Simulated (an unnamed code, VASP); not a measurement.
## PbSe2 in VASP and in the unnamed code

```xyz
3
Lattice="0.0000 3.5363 3.5363 3.5363 0.0000 3.5363 3.5363 3.5363 0.0000" Properties=species:S:1:pos:R:3 pbc="T T T"
Pb    0.0000    0.0000    0.0000
Se    1.7682    1.7682    1.7682
Se    5.3045    5.3045    5.3045
```

Alike in both runs: task single point; functional HSE06; k mesh 4 × 4 × 4; occupations fermi-dirac, width 0.02 eV; no spin polarisation.

|  | VASP | unnamed code |
| --- | --- | --- |
| version | VASP 6.6.1 | unnamed code |
| potentials or method | VASP PAW PBE potentials, release 64 (Pb_d, Se) | plane waves |
| plane-wave cutoff (eV) | 400 | 420 |
| valence electrons in the cell | 26 | 46 |

```tsv
	VASP	unnamed code	unnamed code less VASP
pressure (GPa)	-0.7	-0.6	+0.15
```

With one functional, cell and mesh, what is left measures potentials, basis and numerics. VASP's potentials hold 26 valence electrons a cell and the unnamed code's 46, so a difference there can come from the potentials and not from the codes. The unnamed code's warnings: filled band counts differ across k points, stress exchange threshold loose, stress scf threshold loose.

The k mesh is coarse, so the values compare programs but aren't converged. Spin-orbit coupling is off throughout.

Cost of the runs:

|  | VASP | unnamed code |
| --- | --- | --- |
| wall time | not given | 24 s |
| run on | 1 core | 4 threads |
| processor | AMD EPYC 9755 | Arm Neoverse N1 |
| launch command | `mpirun -np 1 vasp_std > vasp.out` | `dft run input.yaml --threads 4 --pin off --max-ram 3686MiB --backend cpu --events-out ev --progress --plain --runs-dir out` |

Each run was timed once on a host shared with other jobs, which can slow it. A time includes anything else that the run computed. The unnamed code was a development build. These times show the scale of the cost.
